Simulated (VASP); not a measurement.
# InH₂BrO: constrained RPA: how the levels kept from screening move one pair's Coulomb integrals

InH₂BrO, molecule in box, 5 atoms in the cell. PBE, constrained RPA for the effective Coulomb interaction; PAW potentials O_GW, In_d_GW, Br_GW, H_GW (PBE set).

Room added around the molecule (Å): 8; Target states: HOMO and LUMO; Empty bands asked for: 398; Cutoff of the response function (eV): 80.

## Input

INCAR.step1:
```
SYSTEM = InH2BrO
ENCUT = 420
PREC = Accurate
ISMEAR = -1
SIGMA = 0.02
LASPH = .True.
EDIFF = 1E-7
GGA = PE
ALGO = Normal
NELM = 150
LWAVE = .True.
LCHARG = .False.
```

INCAR.step2, as INCAR.step1 but for:
```
- NELM = 150
+ NELM = 40
+ NELMIN = 12
+ NBANDS = 412
+ LOPTICS = .True.
```

INCAR.step3:
```
SYSTEM = InH2BrO
ENCUT = 420
PREC = Accurate
ISMEAR = -1
SIGMA = 0.02
LASPH = .True.
GGA = PE
ALGO = CRPA
NBANDS = 412
ENCUTGW = 80
PRECFOCK = Fast
LOCALIZED_BASIS = BLOCH
LWAVE = .False.
LCHARG = .False.
NTARGET_STATES = 14 15
```

INCAR.step4, as INCAR.step3 but for:
```
+ NCRPA_BANDS = 14 15
```

INCAR.step5 to INCAR.step6 change the same tag again: NCRPA_BANDS = 13 14 15 16, 12 13 14 15 16 17.

KPOINTS:
```
k-points
0
Gamma
  1 1 1
```

POSCAR:
```
InH2BrO
1.0
   11.6300000000      0.0000000000      0.0000000000
    0.0000000000     11.3900000000      0.0000000000
    0.0000000000      0.0000000000     10.0000000000
O In Br H
1 1 1 2
Direct
    0.3921453200      0.4471027200      0.4413050000
    0.5432459100      0.5090693600      0.4966250000
    0.6560834100      0.3512379200      0.5999650000
    0.3439165900      0.5051799900      0.4000350000
    0.5923860700      0.6487620800      0.4782950000
```

Commands (each step's output is kept before the next begins):
```
cat potpaw_PBE.64/O_GW/POTCAR potpaw_PBE.64/In_d_GW/POTCAR potpaw_PBE.64/Br_GW/POTCAR potpaw_PBE.64/H_GW/POTCAR > POTCAR
cp INCAR.step1 INCAR
mpirun -np 4 vasp_std > vasp.out
cp INCAR.step2 INCAR
mpirun -np 4 vasp_std > vasp.out
cp INCAR.step3 INCAR
mpirun -np 4 vasp_std > vasp.out
rm WFULL*.tmp
cp INCAR.step4 INCAR
mpirun -np 4 vasp_std > vasp.out
rm WFULL*.tmp
cp INCAR.step5 INCAR
mpirun -np 4 vasp_std > vasp.out
rm WFULL*.tmp
cp INCAR.step6 INCAR
mpirun -np 4 vasp_std > vasp.out
```

## Result

- Smallest screened Coulomb mean in the table (eV): 6.07
- Largest (eV): 6.13

The same integrals with different levels kept from screening:

| Transitions left out of the screening | Number of target states | Screened Coulomb mean (eV) | Screened exchange between states (eV) | Bare exchange between states (eV) |
|---|---|---|---|---|
| nothing | 2 | 6.07 | 0.17 | 0.34 |
| HOMO and LUMO (bands 14 to 15) | 2 | 6.08 | 0.19 | 0.34 |
| HOMO-1 to LUMO+1 (bands 13 to 16) | 2 | 6.10 | 0.20 | 0.34 |
| HOMO-2 to LUMO+2 (bands 12 to 17) | 2 | 6.13 | 0.20 | 0.34 |

Target levels:

| Band | Energy (eV) | Occupation |
|---|---|---|
| 14 | -6.50 | 1.00 |
| 15 | -2.00 | 0.00 |

Limits: another level lies only 0.14 eV from the targets, so small changes of the settings can swap it in.

VASP 6.6.1 took 299 s on 4 cores (AMD EPYC 7R13 (Zen 3)), a shared host.
